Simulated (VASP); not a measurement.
OSZICAR of a VASP run on CsBr (CsCl type):

### OSZICAR
```
       N       E                     dE             d eps       ncg     rms          rms(c)
DAV:   1     0.829707870186E+02    0.82971E+02   -0.59194E+03   480   0.943E+02
DAV:   2    -0.134578408026E+01   -0.84317E+02   -0.78155E+02   728   0.169E+02
DAV:   3    -0.698128465313E+01   -0.56355E+01   -0.56156E+01   588   0.493E+01
DAV:   4    -0.703246638639E+01   -0.51182E-01   -0.51166E-01   564   0.568E+00
DAV:   5    -0.703293346263E+01   -0.46708E-03   -0.46704E-03   584   0.525E-01    0.179E+00
DAV:   6    -0.683273395047E+01    0.20020E+00   -0.30187E-01   528   0.298E+00    0.109E+00
DAV:   7    -0.679576083615E+01    0.36973E-01   -0.13342E-01   604   0.196E+00    0.513E-01
DAV:   8    -0.679334500902E+01    0.24158E-02   -0.74430E-03   572   0.571E-01    0.846E-02
DAV:   9    -0.679312163287E+01    0.22338E-03   -0.72187E-04   600   0.173E-01    0.605E-02
DAV:  10    -0.679313786619E+01   -0.16233E-04   -0.49252E-05   572   0.513E-02    0.153E-02
DAV:  11    -0.679313922745E+01   -0.13613E-05   -0.83649E-06   568   0.184E-02    0.270E-03
DAV:  12    -0.679313905519E+01    0.17226E-06   -0.11432E-06   336   0.717E-03
   1 F= -.67931391E+01 E0= -.67931391E+01  d E =-.679314E+01
```

**Question.** Which electronic solver shows in the log?

**Answer.** It is blocked Davidson (ALGO = Normal, or the opening steps of other solvers). The INCAR had ALGO = Normal.

**Question.** Can the final energy be trusted as converged?

**Answer.** The run converged. It stopped with EDIFF = 1E-6, NELM = 100, NSW = 60 and EDIFFG = -0.01 after 1 ionic step (LDA (Ceperley-Alder, Perdew-Zunger), plane waves, VASP's LDA PAW potentials (set 64)).

The compound is CsBr in the CsCl type structure. It was relaxed first, which changed the volume by -10 %. The start is the result of an earlier pass.
